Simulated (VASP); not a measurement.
All values below come from revPBE GGA, VASP's PBE PAW potentials (set 64) (plane waves; VASP 6.6.1). For the first row: Settings: 520 eV cut-off, 13×13×13 Γ-centred mesh, first-order Methfessel-Paxton smearing of 0.10 eV, potentials Sn_d.

```json
[
 {"system": "Sn (beta)", "energy (eV/atom)": "-3.4974"},
 {"system": "Sn atom", "energy (eV/atom)": "-0.7397"}
]
```

Atoms are spin-polarised in a large box without symmetry, with the spin fixed by Hund's rule, and may not be in the lowest state of each functional; no zero-point energy is added.

The cohesive energy of beta tin at this level, without spin–orbit coupling, is the atom's energy less the crystal's: -0.7397 − (-3.4974) = 2.758 eV/atom. Measured: 3.140 eV/atom at 0 K (as given by Kittel, Introduction to Solid State Physics (2005); 0 K, 1 atm; zero-point vibration energy not added).

The compound is Sn in the beta structure.
